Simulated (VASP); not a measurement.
# CdBr2 (Fm-3m) in VASP: single point with PBE

Aim: the single point of CdBr2 with PBE.

All numbers are computed with VASP 6.6.1; they aren't measurements. Logs are shortened: lines on timing, memory, paths and dates and some standing lists are left out, and cuts for length are marked.

### Step 1. The cell of the first run

Symmetry: Fm-3m, No. 225, cubic system. The conventional cell has a = 6.894 Å, b = 6.894 Å, c = 6.894 Å, α = 90.00°, β = 90.00°, γ = 90.00°. Within 3.9 Å of Cd (site symmetry m-3m) lie 8 Br at 2.99 Å. Br (site symmetry -43m) has 4 Cd at 2.99 Å and 6 Br at 3.45 Å within 3.9 Å.

### Step 2. Single point, PBE

File INCAR:

```
PREC = Accurate
ENCUT = 500
EDIFF = 1E-6
ISMEAR = 0
SIGMA = 0.1
LREAL = False
LASPH = True
NELM = 120
ALGO = Normal
ISIF = 2
LWAVE = False
LCHARG = False
GGA = PE
NBANDS = 20
GGA_COMPAT = False
```

File KPOINTS:

```
Automatic mesh
0
Gamma
  4 4 4
```

File POSCAR:

```
CdBr2
1.0
    0.0000000000      3.4468553500      3.4468553500
    3.4468553500      0.0000000000      3.4468553500
    3.4468553500      3.4468553500      0.0000000000
Cd Br
1 2
Direct
    0.0000000000      0.0000000000      0.0000000000
    0.2500000000      0.2500000000      0.2500000000
    0.7500000000      0.7500000000      0.7500000000
```

Potentials or basis: VASP PAW PBE potentials, release 64 (Cd, Br).

Launch:

```sh
$ cat potpaw_PBE.64/Cd/POTCAR potpaw_PBE.64/Br/POTCAR > POTCAR
$ mpirun -np 1 vasp_std > vasp.out
```

OUTCAR:

```text
PREC = Accurate
   ENCUT = 500
   EDIFF = 1E-6
   ISMEAR = 0
   LREAL = False
   LASPH = True
   NELM = 120
   ISIF = 2
   GGA = PE

 ion  position               nearest neighbor table
   1  0.000  0.000  0.000-   3 2.99   3 2.99   3 2.99   2 2.99   3 2.99   2 2.99   2 2.99   2 2.99

   2  0.250  0.250  0.250-   1 2.99   1 2.99   1 2.99   1 2.99
   3  0.750  0.750  0.750-   1 2.99   1 2.99   1 2.99   1 2.99

  LATTYP: Found a face centered cubic cell.
 ALAT       =     6.8937107000

  Lattice vectors:

 A1 = (   0.0000000000,   3.4468553500,   3.4468553500)
 A2 = (   3.4468553500,   0.0000000000,   3.4468553500)
 A3 = (   3.4468553500,   3.4468553500,   0.0000000000)

Analysis of symmetry for initial positions (statically):
=====================================================================
 Subroutine PRICEL returns:
 Original cell was already a primitive cell.

 Routine SETGRP: Setting up the symmetry group for a
 face centered cubic supercell.

 Subroutine GETGRP returns: Found 48 space group operations
 (whereof 48 operations were pure point group operations)
 out of a pool of 48 trial point group operations.

The static configuration has the point symmetry O_h .

Analysis of symmetry for dynamics (positions and initial velocities):
=====================================================================
 Subroutine PRICEL returns:
 Original cell was already a primitive cell.

 Routine SETGRP: Setting up the symmetry group for a
 face centered cubic supercell.

 Subroutine GETGRP returns: Found 48 space group operations
 (whereof 48 operations were pure point group operations)
 out of a pool of 48 trial point group operations.

The dynamic configuration has the point symmetry O_h .

 Subroutine INISYM returns: Found 48 space group operations
 (whereof 48 operations are pure point group operations),
 and found     1 'primitive' translations

----------------------------------------------------------------------------------------

                                     Primitive cell

  volume of cell :      81.9029

  direct lattice vectors                    reciprocal lattice vectors
     0.000000000  3.446855350  3.446855350    -0.145059757  0.145059757  0.145059757
     3.446855350  0.000000000  3.446855350     0.145059757 -0.145059757  0.145059757
     3.446855350  3.446855350  0.000000000     0.145059757  0.145059757 -0.145059757

  length of vectors
     4.874589584  4.874589584  4.874589584     0.251250870  0.251250870  0.251250870

  position of ions in fractional coordinates (direct lattice)
     0.000000000  0.000000000  0.000000000
     0.250000000  0.250000000  0.250000000
     0.750000000  0.750000000  0.750000000

  ion indices of the primitive-cell ions
   primitive index   ion index
                 1           1
                 2           2
                 3           3

----------------------------------------------------------------------------------------

 KPOINTS: Automatic mesh

Automatic generation of k-mesh.
 Grid dimensions read from file:
 generate k-points for:    4    4    4

 Generating k-lattice:

  Cartesian coordinates                     Fractional coordinates (reciprocal lattice)
    -0.036264939  0.036264939  0.036264939     0.250000000  0.000000000  0.000000000
     0.036264939 -0.036264939  0.036264939     0.000000000  0.250000000  0.000000000
     0.036264939  0.036264939 -0.036264939     0.000000000  0.000000000  0.250000000

  Length of vectors
     0.062812717  0.062812717  0.062812717

  Shift w.r.t. Gamma in fractional coordinates (k-lattice)
     0.000000000  0.000000000  0.000000000

 Subroutine IBZKPT returns following result:
 ===========================================

 Found      8 irreducible k-points:

 Following reciprocal coordinates:
            Coordinates               Weight
  0.000000  0.000000  0.000000      1.000000
  0.250000  0.000000  0.000000      8.000000
  0.500000  0.000000  0.000000      4.000000
  0.250000  0.250000  0.000000      6.000000
  0.500000  0.250000  0.000000     24.000000
 -0.250000  0.250000  0.000000     12.000000
  0.500000  0.500000  0.000000      3.000000
 -0.250000  0.500000  0.250000      6.000000
   k-points           NKPTS =      8   k-points in BZ     NKDIM =      8   number of bands    NBANDS=     20
   number of dos      NEDOS =    301   number of ions     NIONS =      3
   total plane-waves  NPLWV =  46656
   dimension x,y,z NGX =    36 NGY =   36 NGZ =   36
   dimension x,y,z NGXF=    72 NGYF=   72 NGZF=   72
   ions per type =               1   2
   NGX,Y,Z   is equivalent  to a cutoff of  12.28, 12.28, 12.28 a.u.
   NGXF,Y,Z  is equivalent  to a cutoff of  24.56, 24.56, 24.56 a.u.
 SYSTEM =  unknown system
   PREC   = accura    normal or accurate (medium, high low for compatibility)
   ISTART =      0    job   : 0-new  1-cont  2-samecut
   ICHARG =      2    charge: 1-file 2-atom 10-const
   ISPIN  =      1    spin polarized calculation?
   LNONCOLLINEAR =      F non collinear calculations
   LSORBIT =      F    spin-orbit coupling
   LASPH  =      T    aspherical Exc in radial PAW
   ENCUT  =  500.0 eV  36.75 Ry    6.06 a.u.   8.89  8.89  8.89*2*pi/ulx,y,z
   NELM   =    120;   NELMIN=  2; NELMDL= -5     # of ELM steps
   EDIFF  = 0.1E-05   stopping-criterion for ELM
   LREAL  =      F    real-space projection
   EDIFFG = 0.1E-04   stopping-criterion for IOM
   NSW    =      0    number of steps for IOM
   IBRION =     -1    ionic relax: 0-MD 1-quasi-New 2-CG
   NFREE  =      0    steps in history (QN), initial steepest desc. (CG)
   ISIF   =      2    stress and relaxation
   ISYM   =      2    0-nonsym 1-usesym 2-fastsym
   POTIM  = 0.5000    time-step for ionic-motion
   TEBEG  =    0.0;   TEEND  =   0.0 temperature during run
   PSTRESS=    0.0 pullay stress
   NELECT =      26.0000    total number of electrons
   NUPDOWN=      -1.0000    fix difference up-down
   EMIN   =  10.00;   EMAX   =-10.00  energy-range for DOS
   EFERMI =   0.00;   METHOD = LEGACY
   ISMEAR =     0;   SIGMA  =   0.10  broadening in eV -4-tet -1-fermi 0-gaus
   EFERMI_NEDOS =   21; number of points for ismear=-14 and -15
   IALGO  =     38    algorithm
   IMIX   =      4    mixing-type and parameters
     AMIX     =   0.40;   BMIX     =  1.00
     AMIX_MAG =   1.60;   BMIX_MAG =  1.00
  volume/ion in A,a.u.               =      27.30       184.24
  Fermi-wavevector in a.u.,A,eV,Ry     =   1.116776  2.110401 16.969043  1.247190
  Thomas-Fermi vector in A             =   2.253393
   LORBIT       =      0    0 simple, 1 ext, 2 COOP (PROOUT), +10 PAW based schemes
   GGA     = PE    functional components
   LHFCALC =     F    Hartree Fock is set to
   AEXX    =    0.0000 exact exchange contribution
   IVDW    =     0    specifies the selected vdW correction
   LEPSILON=     F    determine dielectric tensor
   LRPA    =     F    only Hartree local field effects (RPA)
 non-spin polarized calculation
 Gauss-broadening in eV      SIGMA  =   0.10
  energy-cutoff  :      500.00
  volume of cell :       81.90
 maximum number of plane-waves:      2120
   NGX = 17   NGY = 17   NGZ = 17

 number of electron      26.0000003 magnetization

 Free energy of the ion-electron system (eV)
  ---------------------------------------------------
  ext. energy  EPLUGINS =         0.00000000
  ---------------------------------------------------
  free energy    TOTEN  =        -5.73291305 eV

  energy without entropy =       -5.73268058  energy(sigma->0) =       -5.73279682

 E-fermi :   1.2883     XC(G=0):  -9.0287

 val. band max:        1.0907209652   @ k =   0.5000   0.5000   0.0000
 cond. band min:       1.4353377599   @ k =   0.0000   0.0000   0.0000
 fundamental gap:      0.3446167947
 Fermi energy:         1.2883128179

 k-point     1 :       0.0000    0.0000    0.0000
  band No.  band energies     occupation
      1     -13.5342      2.00000
      2     -12.0905      2.00000
      3      -6.8109      2.00000
      4      -6.8109      2.00000
      5      -6.8109      2.00000
      6      -6.5847      2.00000
[... 12 lines left out ...]
     19       9.1639      0.00000
     20       9.6043      0.00000

 k-point     2 :       0.2500    0.0000    0.0000
  band No.  band energies     occupation
      1     -13.3196      2.00000
      2     -12.3217      2.00000
      3      -6.7740      2.00000
      4      -6.7740      2.00000
      5      -6.6245      2.00000
      6      -6.5858      2.00000
[... 12 lines left out ...]
     19      10.1229      0.00000
     20      11.3163      0.00000

 k-point     3 :       0.5000    0.0000    0.0000
  band No.  band energies     occupation
      1     -12.8566      2.00000
      2     -12.7874      2.00000
      3      -6.7455      2.00000
      4      -6.7455      2.00000
      5      -6.5766      2.00000
      6      -6.5766      2.00000
[... 12 lines left out ...]
     19      10.8439      0.00000
     20      10.8439      0.00000

 k-point     4 :       0.2500    0.2500    0.0000
  band No.  band energies     occupation
      1     -13.2713      2.00000
      2     -12.3517      2.00000
      3      -6.7413      2.00000
      4      -6.7413      2.00000
      5      -6.6124      2.00000
      6      -6.5912      2.00000
[... 12 lines left out ...]
     19      10.4298      0.00000
     20      12.0527      0.00000

 k-point     5 :       0.5000    0.2500    0.0000
  band No.  band energies     occupation
      1     -12.9497      2.00000
      2     -12.6480      2.00000
      3      -6.7014      2.00000
      4      -6.6736      2.00000
      5      -6.6058      2.00000
      6      -6.5732      2.00000
[... 12 lines left out ...]
     19      10.9518      0.00000
     20      11.8003      0.00000

 k-point     6 :      -0.2500    0.2500    0.0000
  band No.  band energies     occupation
      1     -13.0415      2.00000
      2     -12.5791      2.00000
      3      -6.7270      2.00000
      4      -6.6937      2.00000
      5      -6.5953      2.00000
      6      -6.5719      2.00000
[... 12 lines left out ...]
     19      11.6285      0.00000
     20      11.6320      0.00000

 k-point     7 :       0.5000    0.5000    0.0000
  band No.  band energies     occupation
      1     -12.9716      2.00000
      2     -12.5827      2.00000
      3      -6.6606      2.00000
      4      -6.6606      2.00000
      5      -6.6552      2.00000
      6      -6.5621      2.00000
[... 12 lines left out ...]
     19      10.2208      0.00000
     20      10.9375      0.00000

 k-point     8 :      -0.2500    0.5000    0.2500
  band No.  band energies     occupation
      1     -12.7851      2.00000
      2     -12.7851      2.00000
      3      -6.6603      2.00000
      4      -6.6271      2.00000
      5      -6.5836      2.00000
      6      -6.5643      2.00000
[... 12 lines left out ...]
     19      11.7503      0.00000
     20      11.7503      0.00000

------------------------ aborting loop because EDIFF is reached ----------------------------------------

  FORCE on cell =-STRESS in cart. coord.  units (eV):
  Direction    XX          YY          ZZ          XY          YZ          ZX
  --------------------------------------------------------------------------------------
  -------------------------------------------------------------------------------------
  Total        1.2063112      1.2063112      1.2063112      0.0000000      0.0000000      0.0000000
  in kB       23.5977601     23.5977601     23.5977601      0.0000000      0.0000000      0.0000000
  external PRESSURE =      23.5977601 kB  Pullay stress =       0.0000000 kB

 VOLUME and BASIS-vectors are now :
 -----------------------------------------------------------------------------
  energy-cutoff  :      500.00
  volume of cell :       81.90
      direct lattice vectors                 reciprocal lattice vectors
     0.000000000  3.446855350  3.446855350    -0.145059757  0.145059757  0.145059757
     3.446855350  0.000000000  3.446855350     0.145059757 -0.145059757  0.145059757
     3.446855350  3.446855350  0.000000000     0.145059757  0.145059757 -0.145059757

 POSITION                                       TOTAL-FORCE (eV/Angst)
 -----------------------------------------------------------------------------------
      0.00000      0.00000      0.00000         0.000000     -0.000000     -0.000000
      1.72343      1.72343      1.72343         0.000000     -0.000000     -0.000000
      5.17028      5.17028      5.17028        -0.000000      0.000000      0.000000
 -----------------------------------------------------------------------------------
    total drift:                               -0.000000      0.000000      0.000000

  FREE ENERGIE OF THE ION-ELECTRON SYSTEM (eV)
  ---------------------------------------------------
  free  energy   TOTEN  =        -5.7329130493 eV

  energy  without entropy=       -5.7326805848  energy(sigma->0) =       -5.73279682
```

Run time: 30 s. Hardware: 1 thread of Intel Xeon 8259CL, shared host; peak memory 0.2 GiB.

Results:

* Free energy: -5.7329 eV
* Pressure: 2.4 GPa
* Band gap on the k mesh: 0.34 eV, indirect (least direct gap 1.30 eV)

Levels at points of the mesh, in eV from the valence-band top:
```
           k point  band 9  band 10  band 11  band 12  band 13  band 14  band 15  band 16  band 17  band 18
(0.00, 0.00, 0.00)   -2.20    -2.20    -0.96    -0.96    -0.96     0.34     4.67     4.67     4.67     8.07
(0.50, 0.00, 0.00)   -2.45    -2.30    -2.30    -1.60    -1.60     3.06     6.87     6.87     7.00     9.41
(0.50, 0.50, 0.00)   -3.57    -3.57    -0.17    -0.17     0.00     1.87     5.21     8.01     8.56     8.56
```

A k mesh can miss the band edges.
